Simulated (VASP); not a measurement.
# CeSiPt3 with PBE + U: from relaxation to properties, part 9 of 10

Aim: relax CeSiPt3 with PBE + U, compute its properties on that cell and hold them against experiment. The start is a computed cell from the Materials Project.

VASP 6.6.1, plane waves and PAW; the level of theory is named at each step.

Still holding for the runs below: This run allows spin, but its moments start at zero, where symmetry between the spins tends to hold them, although Ce can carry a moment. DFT+U on an f shell has many metastable occupations, and no search among them was made.

So far. Step 9 (Band structure (PBE + U)): There is no gap at this level. Step 10 (Total and projected DOS (PBE + U)): The finer mesh and the other smearing move the Fermi level by +0.01 eV from the 5×5×4 run, a small shift, which tests the Fermi level alone. Of the states within 0.3 eV of the Fermi level, the largest shares in the PAW spheres are Ce f 37 %, Pt d 21 % and Pt p 11 %. The rest lies in smaller channels or between the spheres.

### 11. Vibrations at Γ (PBE + U)

Level of this step: PBE, DFT+U (Ce f 7 eV), zero-moment start; plane waves and PAW (Ce, Si, Pt) (VASP).

Zone-centre modes test whether the atoms sit at a minimum within this cell. IBRION = 6 takes the force constants from differences of forces between displaced cells, so the forces must be tight.

INCAR

```
SYSTEM = CeSiPt3
PREC = Accurate
ENCUT = 400
EDIFF = 1E-08
NELM = 150
ISMEAR = 1
SIGMA = 0.2
LREAL = .FALSE.
ALGO = Normal
GGA = PE
NBANDS = 31
ISPIN = 2
MAGMOM = -0 0 0 0 0
LDAU = .TRUE.
LDAUTYPE = 2
LDAUL = 3 -1 -1
LDAUU = 7 0 0
LDAUJ = 0 0 0
LDAUPRINT = 1
LASPH = .TRUE.
LMAXMIX = 6
AMIX = 0.2
BMIX = 1E-04
AMIX_MAG = 0.8
BMIX_MAG = 1E-04
LORBIT = 11
LWAVE = .FALSE.
LCHARG = .FALSE.
KPAR = 8
IBRION = 6
NFREE = 2
POTIM = 0.015
ISIF = 2
NSW = 1
```

POSCAR

```
CeSiPt3
1.0
    4.0691992022      0.0000000000      0.0000000000
    0.0000000000      4.0691992022      0.0000000000
    0.0000000000      0.0000000000      5.5232281256
Ce Si Pt
1 1 3
Direct
    0.5000000000      0.5000000000      0.7321907430
    0.0000000000      0.0000000000      0.0056179126
    0.5000000000      0.0000000000      0.2373547345
    0.0000000000      0.5000000000      0.2373547345
    0.0000000000      0.0000000000      0.5878818655
```

KPOINTS

```
Automatic mesh
0
Gamma
8 8 6
0 0 0
```

PAW data sets: Ce, Si and Pt (PBE family, release 64).

Command:

```
mpirun -np 8 vasp_std
```

What it wrote:

```text
[... set-up lines as in an earlier step ...]
 entering main loop
       N       E                     dE             d eps       ncg     rms          rms(c)
DAV:   1     0.350642581965E+03    0.35064E+03   -0.17032E+04  7440   0.135E+03
DAV:   2     0.146643425440E+02   -0.33598E+03   -0.29135E+03  8814   0.308E+02
DAV:   3    -0.344015177365E+02   -0.49066E+02   -0.47057E+02 10352   0.108E+02
DAV:   4    -0.363969590649E+02   -0.19954E+01   -0.19530E+01 12363   0.237E+01
DAV:   5    -0.364929923457E+02   -0.96033E-01   -0.95792E-01 11260   0.447E+00    0.207E+01
DAV:   6    -0.330262606575E+02    0.34667E+01   -0.94810E+00  9614   0.168E+01    0.125E+01
DAV:   7    -0.326116908770E+02    0.41457E+00   -0.61125E+00 12106   0.144E+01    0.882E+00
DAV:   8    -0.323980885523E+02    0.21360E+00   -0.25999E+00 13272   0.122E+01    0.653E+00
DAV:   9    -0.322894876768E+02    0.10860E+00   -0.45833E-01 11459   0.410E+00    0.349E+00
DAV:  10    -0.323159339658E+02   -0.26446E-01   -0.95671E-02 12641   0.179E+00    0.209E+00
DAV:  11    -0.322970233250E+02    0.18911E-01   -0.11508E-01 11583   0.311E+00    0.590E-01
DAV:  12    -0.322977759953E+02   -0.75267E-03   -0.23087E-02 12357   0.874E-01    0.379E-01
DAV:  13    -0.323021422793E+02   -0.43663E-02   -0.39075E-03 11855   0.315E-01    0.692E-01
DAV:  14    -0.322988517314E+02    0.32905E-02   -0.35919E-03 12294   0.351E-01    0.460E-01
DAV:  15    -0.322983569189E+02    0.49481E-03   -0.26587E-03 12309   0.338E-01    0.232E-01
DAV:  16    -0.322988552337E+02   -0.49831E-03   -0.71283E-04 11404   0.226E-01    0.123E-01
DAV:  17    -0.322992652952E+02   -0.41006E-03   -0.25043E-04 13375   0.834E-02    0.117E-01
DAV:  18    -0.322996339414E+02   -0.36865E-03   -0.38397E-04 11035   0.182E-01    0.543E-02
DAV:  19    -0.322997084982E+02   -0.74557E-04   -0.17057E-04 13485   0.936E-02    0.175E-02
DAV:  20    -0.322997199395E+02   -0.11441E-04   -0.23269E-05 11408   0.383E-02    0.873E-03
DAV:  21    -0.322997258522E+02   -0.59127E-05   -0.12946E-05 13023   0.279E-02    0.936E-03
DAV:  22    -0.322997250377E+02    0.81456E-06   -0.14112E-06 10757   0.594E-03    0.830E-03
DAV:  23    -0.322997244068E+02    0.63085E-06   -0.93013E-07 11795   0.679E-03    0.260E-03
DAV:  24    -0.322997243166E+02    0.90223E-07   -0.49046E-08  9599   0.154E-03    0.217E-03
DAV:  25    -0.322997242340E+02    0.82574E-07   -0.21061E-08  6605   0.104E-03    0.119E-03
DAV:  26    -0.322997242122E+02    0.21817E-07   -0.78657E-09  6205   0.605E-04    0.683E-04
DAV:  27    -0.322997241661E+02    0.46134E-07   -0.98788E-09  5663   0.671E-04    0.196E-04
DAV:  28    -0.322997241372E+02    0.28840E-07   -0.44872E-09  6379   0.436E-04    0.983E-05
DAV:  29    -0.322997241257E+02    0.11475E-07   -0.11411E-09  4056   0.243E-04    0.681E-05
DAV:  30    -0.322997241288E+02   -0.30141E-08   -0.51824E-10  3867   0.162E-04
   1 F= -.32299724E+02 E0= -.32305277E+02  d E =0.166593E-01  mag=     0.0000
 Found     9 degrees of freedom:
 Finite differences POTIM= 0.01500 DOF=   9
 bond charge predicted
       N       E                     dE             d eps       ncg     rms          rms(c)
DAV:   1    -0.322958737348E+02    0.38504E-02   -0.77674E-01 18136   0.339E+00    0.153E-01
DAV:   2    -0.322991319604E+02   -0.32582E-02   -0.34736E-02 26264   0.854E-01    0.112E-01
DAV:   3    -0.322991334604E+02   -0.14999E-05   -0.88951E-04 25148   0.121E-01    0.962E-02
DAV:   4    -0.322990922325E+02    0.41228E-04   -0.17134E-04 26184   0.844E-02    0.840E-02
DAV:   5    -0.322990219223E+02    0.70310E-04   -0.24064E-04 25040   0.920E-02    0.257E-02
DAV:   6    -0.322990244035E+02   -0.24812E-05   -0.53483E-05 24392   0.254E-02    0.122E-02
DAV:   7    -0.322990262779E+02   -0.18744E-05   -0.34996E-06 31119   0.802E-03    0.674E-03
DAV:   8    -0.322990281762E+02   -0.18983E-05   -0.25528E-06 27362   0.629E-03    0.331E-03
DAV:   9    -0.322990287300E+02   -0.55374E-06   -0.44357E-07 31760   0.317E-03    0.225E-03
DAV:  10    -0.322990289355E+02   -0.20556E-06   -0.13057E-07 22837   0.192E-03    0.287E-03
DAV:  11    -0.322990288367E+02    0.98808E-07   -0.10578E-07 22135   0.187E-03    0.175E-03
DAV:  12    -0.322990289250E+02   -0.88237E-07   -0.13816E-07 21240   0.195E-03    0.633E-04
DAV:  13    -0.322990289804E+02   -0.55451E-07   -0.58852E-08 18825   0.100E-03    0.649E-04
DAV:  14    -0.322990289952E+02   -0.14841E-07   -0.70144E-09 12476   0.357E-04    0.652E-04
DAV:  15    -0.322990289751E+02    0.20147E-07   -0.11565E-08  8164   0.372E-04    0.618E-04
DAV:  16    -0.322990289405E+02    0.34632E-07   -0.55321E-07 13687   0.159E-03    0.653E-04
DAV:  17    -0.322990289430E+02   -0.24897E-08   -0.40354E-09 10031   0.585E-04
   2 F= -.32299029E+02 E0= -.32304581E+02  d E =0.166565E-01  mag=     0.0000
[... from here on, the cycles between the ionic steps are left out ...]
   3 F= -.32299029E+02 E0= -.32304581E+02  d E =0.166567E-01  mag=    -0.0000
   4 F= -.32299514E+02 E0= -.32305345E+02  d E =0.174960E-01  mag=    -0.0000
   5 F= -.32299313E+02 E0= -.32304619E+02  d E =0.159186E-01  mag=    -0.0000
   6 F= -.32298606E+02 E0= -.32304160E+02  d E =0.166642E-01  mag=    -0.0000
   7 F= -.32298606E+02 E0= -.32304160E+02  d E =0.166631E-01  mag=    -0.0000
   8 F= -.32297387E+02 E0= -.32302828E+02  d E =0.163237E-01  mag=    -0.0000
   9 F= -.32297762E+02 E0= -.32303434E+02  d E =0.170155E-01  mag=    -0.0000
  10 F= -.32297806E+02 E0= -.32303361E+02  d E =0.166666E-01  mag=     0.0000
  11 F= -.32297806E+02 E0= -.32303362E+02  d E =0.166689E-01  mag=     0.0000
  12 F= -.32299099E+02 E0= -.32304655E+02  d E =0.166686E-01  mag=     0.0000
  13 F= -.32299099E+02 E0= -.32304655E+02  d E =0.166683E-01  mag=     0.0000
  14 F= -.32298822E+02 E0= -.32304306E+02  d E =0.164518E-01  mag=    -0.0000
  15 F= -.32298969E+02 E0= -.32304577E+02  d E =0.168261E-01  mag=     0.0000
  16 F= -.32298907E+02 E0= -.32304453E+02  d E =0.166396E-01  mag=    -0.0000
  17 F= -.32298908E+02 E0= -.32304453E+02  d E =0.166346E-01  mag=     0.0000
  18 F= -.32297823E+02 E0= -.32303366E+02  d E =0.166295E-01  mag=     0.0000
 Finite differences progress:
  Degree of freedom:   9/  9
  Displacement:        1/  2
  Total:              17/ 18
 bond charge predicted
       N       E                     dE             d eps       ncg     rms          rms(c)
DAV:   1    -0.322922964295E+02    0.55262E-02   -0.49647E+00  7440   0.864E+00    0.321E-01
DAV:   2    -0.322979355004E+02   -0.56391E-02   -0.63532E-02  9354   0.151E+00    0.253E-01
DAV:   3    -0.322979170705E+02    0.18430E-04   -0.34776E-03 11046   0.324E-01    0.245E-01
DAV:   4    -0.322977437172E+02    0.17335E-03   -0.32461E-04 12738   0.120E-01    0.209E-01
DAV:   5    -0.322973541804E+02    0.38954E-03   -0.17288E-03  8352   0.176E-01    0.491E-02
DAV:   6    -0.322973468985E+02    0.72819E-05   -0.68760E-05  9738   0.571E-02    0.303E-02
DAV:   7    -0.322973343970E+02    0.12501E-04   -0.30471E-05  9168   0.252E-02    0.215E-02
DAV:   8    -0.322973343369E+02    0.60169E-07   -0.13460E-05 10319   0.200E-02    0.100E-02
DAV:   9    -0.322973389642E+02   -0.46273E-05   -0.63829E-06 11810   0.164E-02    0.169E-02
DAV:  10    -0.322973343444E+02    0.46198E-05   -0.74627E-06 12468   0.168E-02    0.654E-03
DAV:  11    -0.322973338650E+02    0.47944E-06   -0.25562E-06 10412   0.105E-02    0.209E-03
DAV:  12    -0.322973341476E+02   -0.28267E-06   -0.35214E-07 11461   0.353E-03    0.128E-03
DAV:  13    -0.322973342491E+02   -0.10150E-06   -0.40979E-08 10524   0.139E-03    0.846E-04
DAV:  14    -0.322973343478E+02   -0.98619E-07   -0.24476E-08  7654   0.121E-03    0.456E-04
DAV:  15    -0.322973343861E+02   -0.38336E-07   -0.13964E-08  6763   0.762E-04    0.273E-04
DAV:  16    -0.322973344092E+02   -0.23081E-07   -0.52136E-09  5746   0.551E-04    0.196E-04
DAV:  17    -0.322973344415E+02   -0.32322E-07   -0.50298E-09  6113   0.530E-04    0.974E-05
DAV:  18    -0.322973344519E+02   -0.10359E-07   -0.27817E-09  4612   0.339E-04    0.530E-05
DAV:  19    -0.322973344558E+02   -0.39117E-08   -0.13841E-09  4197   0.237E-04
  19 F= -.32297334E+02 E0= -.32302920E+02  d E =0.167579E-01  mag=     0.0000
 Finite differences progress:
  Degree of freedom:   9/  9
  Displacement:        2/  2
  Total:              18/ 18
```

Run time: 12 min. Hardware: 8 MPI ranks of Intel Xeon 6975P-C (Granite Rapids), shared host; peak memory 6.2 GiB; 1.5 h of CPU time.

From OUTCAR (step 11):

```text
   k-points           NKPTS =     60   k-points in BZ     NKDIM =     60   number of bands    NBANDS=     31

   NELECT =      46.0000    total number of electrons

atom =   1  type =  1  l = 3

 onsite density matrix

spin component  1

  0.0587  0.0000 -0.0472 -0.0000  0.0000  0.0000 -0.0000
  0.0000  0.0134 -0.0000 -0.0000  0.0000 -0.0000 -0.0000
 -0.0472 -0.0000  0.0754  0.0000 -0.0000 -0.0000 -0.0000
 -0.0000 -0.0000  0.0000  0.0140  0.0000  0.0000  0.0000
  0.0000  0.0000 -0.0000  0.0000  0.0754 -0.0000  0.0472
  0.0000 -0.0000 -0.0000  0.0000 -0.0000  0.0203 -0.0000
 -0.0000 -0.0000 -0.0000  0.0000  0.0472 -0.0000  0.0587

spin component  2

  0.0587  0.0000 -0.0472 -0.0000  0.0000  0.0000 -0.0000
  0.0000  0.0134 -0.0000 -0.0000  0.0000 -0.0000 -0.0000
 -0.0472 -0.0000  0.0754  0.0000  0.0000 -0.0000 -0.0000
 -0.0000 -0.0000  0.0000  0.0140  0.0000 -0.0000  0.0000
  0.0000  0.0000  0.0000  0.0000  0.0754 -0.0000  0.0472
  0.0000 -0.0000 -0.0000 -0.0000 -0.0000  0.0203 -0.0000
 -0.0000 -0.0000 -0.0000  0.0000  0.0472 -0.0000  0.0587

 occupancies and eigenvectors

  o =  0.0134  v =  0.0000  0.0000  0.0000  0.0000  0.0000  0.0000  0.0000 -0.0000  1.0000 -0.0000 -0.0000 -0.0000  0.0000 -0.0000      0.0000  0.0000  0.0000  0.0000  0.0000  0.0000  0.0000  0.0000  0.0000  0.0000  0.0000  0.0000  0.0000  0.0000
  o =  0.0134  v = -0.0000  1.0000 -0.0000  0.0000 -0.0000  0.0000 -0.0000  0.0000  0.0000  0.0000  0.0000  0.0000  0.0000  0.0000      0.0000  0.0000  0.0000  0.0000  0.0000  0.0000  0.0000  0.0000  0.0000  0.0000  0.0000  0.0000  0.0000  0.0000
  o =  0.0140  v =  0.0000  0.0000  0.0000  0.0000  0.0000  0.0000  0.0000 -0.0000 -0.0000 -0.0000 -1.0000 -0.0000 -0.0000  0.0000      0.0000  0.0000  0.0000  0.0000  0.0000  0.0000  0.0000  0.0000  0.0000  0.0000  0.0000  0.0000  0.0000  0.0000
  o =  0.0140  v = -0.0000  0.0000 -0.0000 -1.0000 -0.0000  0.0000  0.0000  0.0000  0.0000  0.0000  0.0000  0.0000  0.0000  0.0000      0.0000  0.0000  0.0000  0.0000  0.0000  0.0000  0.0000  0.0000  0.0000  0.0000  0.0000  0.0000  0.0000  0.0000
  o =  0.0191  v =  0.0000  0.0000  0.0000  0.0000  0.0000  0.0000  0.0000  0.0000 -0.0000  0.0000  0.0000 -0.6427 -0.0000  0.7661      0.0000  0.0000  0.0000  0.0000  0.0000  0.0000  0.0000  0.0000  0.0000  0.0000  0.0000  0.0000  0.0000  0.0000
  o =  0.0191  v =  0.0000  0.0000  0.0000  0.0000  0.0000  0.0000  0.0000 -0.7661 -0.0000 -0.6427  0.0000 -0.0000 -0.0000  0.0000      0.0000  0.0000  0.0000  0.0000  0.0000  0.0000  0.0000  0.0000  0.0000  0.0000  0.0000  0.0000  0.0000  0.0000
  o =  0.0191  v = -0.7661 -0.0000 -0.6427 -0.0000  0.0000 -0.0000 -0.0000  0.0000  0.0000  0.0000  0.0000  0.0000  0.0000  0.0000      0.0000  0.0000  0.0000  0.0000  0.0000  0.0000  0.0000  0.0000  0.0000  0.0000  0.0000  0.0000  0.0000  0.0000
  o =  0.0191  v = -0.0000 -0.0000 -0.0000  0.0000 -0.6427 -0.0000  0.7661  0.0000  0.0000  0.0000  0.0000  0.0000  0.0000  0.0000      0.0000  0.0000  0.0000  0.0000  0.0000  0.0000  0.0000  0.0000  0.0000  0.0000  0.0000  0.0000  0.0000  0.0000
  o =  0.0203  v =  0.0000  0.0000  0.0000  0.0000  0.0000  0.0000  0.0000 -0.0000 -0.0000 -0.0000 -0.0000 -0.0000  1.0000  0.0000      0.0000  0.0000  0.0000  0.0000  0.0000  0.0000  0.0000  0.0000  0.0000  0.0000  0.0000  0.0000  0.0000  0.0000
  o =  0.0203  v = -0.0000 -0.0000 -0.0000  0.0000 -0.0000  1.0000  0.0000  0.0000  0.0000  0.0000  0.0000  0.0000  0.0000  0.0000      0.0000  0.0000  0.0000  0.0000  0.0000  0.0000  0.0000  0.0000  0.0000  0.0000  0.0000  0.0000  0.0000  0.0000
  o =  0.1150  v =  0.0000  0.0000  0.0000  0.0000  0.0000  0.0000  0.0000  0.6427  0.0000 -0.7661 -0.0000 -0.0000  0.0000 -0.0000      0.0000  0.0000  0.0000  0.0000  0.0000  0.0000  0.0000  0.0000  0.0000  0.0000  0.0000  0.0000  0.0000  0.0000
[...]
X         Y         Z           dx          dy          dz
      2.034600  2.034600  4.044057     0.000000   -0.000000   -0.000000
      0.000000  0.000000  0.031029     0.000000   -0.000000    0.000000
      2.034600  0.000000  1.310964     0.000000    0.000000    0.707107
      0.000000  2.034600  1.310964    -0.000000   -0.000000   -0.707107
      0.000000  0.000000  3.247006     0.000000   -0.000000    0.000000

  10 f  =    2.400992 THz    15.085876 2PiTHz   80.088463 cm-1     9.929699 meV
             X         Y         Z           dx          dy          dz
      2.034600  2.034600  4.044057    -0.000000    0.000000   -0.899227
      0.000000  0.000000  0.031029     0.000000    0.000000    0.066203
      2.034600  0.000000  1.310964     0.000000   -0.000000    0.277000
      0.000000  2.034600  1.310964     0.000000   -0.000000    0.277000
      0.000000  0.000000  3.247006    -0.000000    0.000000    0.183168

  11 f  =    2.327002 THz    14.620982 2PiTHz   77.620419 cm-1     9.623701 meV
             X         Y         Z           dx          dy          dz
      2.034600  2.034600  4.044057     0.005626   -0.483611   -0.000000
      0.000000  0.000000  0.031029    -0.000156    0.013394    0.000000
      2.034600  0.000000  1.310964    -0.002499    0.687498    0.000000
      0.000000  2.034600  1.310964    -0.007998    0.214843    0.000000
      0.000000  0.000000  3.247006     0.005781   -0.496985    0.000000

  12 f  =    2.327002 THz    14.620982 2PiTHz   77.620419 cm-1     9.623701 meV
             X         Y         Z           dx          dy          dz
      2.034600  2.034600  4.044057    -0.483611   -0.005626    0.000000
      0.000000  0.000000  0.031029     0.013394    0.000156   -0.000000
      2.034600  0.000000  1.310964     0.214843    0.007998   -0.000000
      0.000000  2.034600  1.310964     0.687498    0.002499   -0.000000
      0.000000  0.000000  3.247006    -0.496985   -0.005781   -0.000000

  13 f/i=    0.000464 THz     0.002916 2PiTHz    0.015478 cm-1     0.001919 meV
             X         Y         Z           dx          dy          dz
      2.034600  2.034600  4.044057    -0.000000   -0.000000   -0.431336
      0.000000  0.000000  0.031029    -0.000000   -0.000000   -0.193061
      2.034600  0.000000  1.310964    -0.000000   -0.000000   -0.508844
      0.000000  2.034600  1.310964    -0.000000   -0.000000   -0.508844
      0.000000  0.000000  3.247006    -0.000000   -0.000000   -0.508757

  14 f/i=    0.003690 THz     0.023188 2PiTHz    0.123101 cm-1     0.015263 meV
             X         Y         Z           dx          dy          dz
      2.034600  2.034600  4.044057     0.313141   -0.295702    0.000000
      0.000000  0.000000  0.031029     0.140400   -0.132581    0.000000
      2.034600  0.000000  1.310964     0.369973   -0.349152    0.000000
      0.000000  2.034600  1.310964     0.369744   -0.349368    0.000000
      0.000000  0.000000  3.247006     0.370486   -0.349853    0.000000

  15 f/i=    0.003690 THz     0.023188 2PiTHz    0.123101 cm-1     0.015263 meV
             X         Y         Z           dx          dy          dz
      2.034600  2.034600  4.044057    -0.295702   -0.313141    0.000000
      0.000000  0.000000  0.031029    -0.132581   -0.140400    0.000000
      2.034600  0.000000  1.310964    -0.349368   -0.369744    0.000000
      0.000000  2.034600  1.310964    -0.349152   -0.369973    0.000000
      0.000000  0.000000  3.247006    -0.349853   -0.370486    0.000000

 ELASTIC MODULI CONTR FROM IONIC RELAXATION (kBar)
 Direction    XX          YY          ZZ          XY          YZ          ZX
 --------------------------------------------------------------------------------
 XX        -127.2184   -123.2196    -22.0227      0.0000     -0.0000     -0.0000
 YY        -123.2196   -127.2184    -22.0227      0.0000     -0.0000      0.0000
 ZZ         -22.0227    -22.0227   -150.3132      0.0000      0.0000      0.0000
 XY           0.0000      0.0000      0.0000      0.0000      0.0000      0.0000
 YZ          -0.0000     -0.0000      0.0000      0.0000   -118.2698     -0.0000
 ZX          -0.0000      0.0000      0.0000      0.0000      0.0000   -118.2699
 --------------------------------------------------------------------------------

 magnetization (x)
# of ion       s       p       d       f       tot
--------------------------------------------------
    1        0.000  -0.000   0.000   0.000   0.000
    2       -0.000  -0.000   0.000   0.000  -0.000
    3       -0.000  -0.000  -0.000   0.000  -0.000
    4       -0.000  -0.000  -0.000   0.000  -0.000
    5       -0.000   0.000  -0.000   0.000  -0.000
--------------------------------------------------
tot          0.000  -0.000  -0.000   0.000   0.000

[... 6 parts as in an earlier step ...]

[... 10 further parts left out ...]
[key lines of the parts left out:]
E-fermi :   9.9012
```

CONTCAR:

```
CeSiPt3
   1.00000000000000
     4.0691992022000001    0.0000000000000000    0.0000000000000000
     0.0000000000000000    4.0691992022000001    0.0000000000000000
     0.0000000000000000    0.0000000000000000    5.5232281256000002
  Ce              Si              Pt
     1     1     3
Direct
     0.5000000000000000    0.5000000000000000    0.7321907429999968
     0.0000000000000000    0.0000000000000000    0.0056179126000018
     0.5000000000000000    0.0000000000000000    0.2373547345000020
     0.0000000000000000    0.5000000000000000    0.2373547345000020
     0.0000000000000000    0.0000000000000000    0.5851660624118629
```

The last energy, forces, stress and levels in OUTCAR belong to the last displaced cell, not to the cell of POSCAR.

This step gave:

| Property | Result |
| --- | --- |
| bands | 31 |
| irreducible k-points | 60 |
| pressure of the cell | 0.09688 GPa |
| largest force of the cell | 0.01704 eV/Å |

Modes at Γ, with each element's share of the kinetic energy:

```tsv
mode	frequency (cm⁻¹)	symmetry	Ce %	Si %	Pt %
1	-0.1	acoustic	19	4	78
2	-0.1	acoustic	19	4	78
3	0.0	acoustic	19	4	78
4	77.6	E	23	0	77
5	77.6	E	23	0	77
6	80.1	A1	81	0	19
7	97.3	B	0	0	100
8	130.1	E	53	1	46
9	130.1	E	53	1	46
10	132.9	E	4	9	87
11	132.9	E	4	9	87
12	160.8	A1	1	2	98
13	330.5	E	1	87	13
14	330.5	E	1	87	13
15	442.6	A1	0	94	6
```

Displacements in mode 5 (77.6 cm⁻¹), the largest set to 1:
```
Ce1  0.01 -0.83  0.00
Si2  0.00  0.05  0.00
Pt3  0.00  1.00  0.00
Pt4 -0.01  0.31  0.00
Pt5  0.01 -0.72  0.00
```

Displacements in mode 15 (442.6 cm⁻¹), the largest set to 1:
```
Ce1  0.00  0.00 -0.01
Si2  0.00  0.00  1.00
Pt3  0.00  0.00 -0.03
Pt4  0.00  0.00 -0.03
Pt5  0.00  0.00 -0.09
```

The three acoustic modes lie within 0.1 cm⁻¹ of zero, and all others are real. By the characters of their eigenvectors the optical modes sort into (cm⁻¹) Raman active: E 78, A1 80, B 97, E 130, E 133, A1 161, E 331, A1 443; infrared active: E 78, A1 80, E 130, E 133, A1 161, E 331, A1 443. B labels carry no number here, since it depends on the setting of the axes.

(Continued in part 10 of 10.)

[Lines on the potential files, build, host, timing and source positions are cut from VASP's logs without a mark.]

[Logs are printed without paths, hosts, clocks, repeated set-up lines and the standing remarks that a program may print on its own settings, such as how far it seeks lower states.]

[Hosts, paths, dates, database ids (printed as entryN), source tags and the programs' standing remarks are cut or masked in the printed files.]

[A measured line is paired with the nearest computed mode of its activity, which favours agreement.]

[In band tables of VASP the shares of atoms and orbitals are scaled to a sum of 1 inside the atoms' spheres.]
